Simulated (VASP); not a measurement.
Computed with LDA (Ceperley-Alder, Perdew-Zunger), VASP's LDA PAW potentials (set 64) (plane waves; VASP).

Gaps are without spin-orbit coupling.

Task: Order these relaxed crystals by band gap, smallest first: BaS, Fm-3m (225); CdF2, Fm-3m (225); BaTiO3, R3m (160); Mg3Sb2, P-3m1 (164).

Result: Mg3Sb2, P-3m1 (164) (0.14 eV), BaS, Fm-3m (225) (1.83 eV), BaTiO3, R3m (160) (2.07 eV), CdF2, Fm-3m (225) (2.94 eV)
